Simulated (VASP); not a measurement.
Data:

```xyz
3
Lattice="0.0000 3.0279 3.0279 3.0279 0.0000 3.0279 3.0279 3.0279 0.0000" Properties=species:S:1:pos:R:3 pbc="T T T"
Al     1.5140     1.5140     1.5140
Al     4.5419     4.5419     4.5419
Au     0.0000     0.0000     0.0000
```

Level of theory: PBE GGA, VASP's PBE PAW potentials (set 64) (plane waves; VASP). Run with 480 eV cut-off, 8×8×8 Γ-centred mesh, first-order Methfessel-Paxton smearing of 0.10 eV, potentials Al Au.

Each row applies one change to this cell, which was relaxed at other settings and keeps the small stress of the first row; at a fixed cut-off the stress holds a Pulay part, so it need not integrate to ΔE exactly. Stress is in GPa, positive when the cell is compressed.

```tsv
change	ΔE (meV/atom)	σxx	σyy	σzz	largest shear component, with its sign (GPa)	largest force (eV/Å)
none	0.0	-0.07	-0.07	-0.07	0.00	0.000
isotropic strain of -1.0 %	___	___	___	___	___	___
biaxial strain of +2.0 % in the xy plane	9.0	-3.88	-3.88	-3.53	0.00	0.000
biaxial strain of -3.0 % in the xz plane	23.5	7.72	6.46	7.72	0.00	0.000
biaxial strain of +1.5 % in the xy plane	___	___	___	___	___	___
isotropic strain of -3.0 %	53.8	11.79	11.79	11.79	0.00	0.000
```

Complete the blanks.

- biaxial strain of +1.5 % in the xy plane, ΔE (meV/atom): 5.1
- biaxial strain of +1.5 % in the xy plane, σxx: -2.93
- biaxial strain of +1.5 % in the xy plane, σyy: -2.93
- biaxial strain of +1.5 % in the xy plane, σzz: -2.84
- biaxial strain of +1.5 % in the xy plane, largest shear component, with its sign (GPa): 0.00
- biaxial strain of +1.5 % in the xy plane, largest force (eV/Å): 0.000
- isotropic strain of -1.0 %, ΔE (meV/atom): 5.3
- isotropic strain of -1.0 %, σxx: 3.26
- isotropic strain of -1.0 %, σyy: 3.26
- isotropic strain of -1.0 %, σzz: 3.26
- isotropic strain of -1.0 %, largest shear component, with its sign (GPa): 0.00
- isotropic strain of -1.0 %, largest force (eV/Å): 0.000

Failed runs are left out, and for metals the shear rows, which the mesh's noise covers. The same noise reaches the biaxial rows: the small difference between in-plane and out-of-plane stress doesn't grow smoothly with strain on this 8×8×8 mesh, so no elastic constants should be drawn from it.

The compound is AuAl2 in the fluorite structure. The electron count is odd and the run is not spin-polarised, which forces a metal.
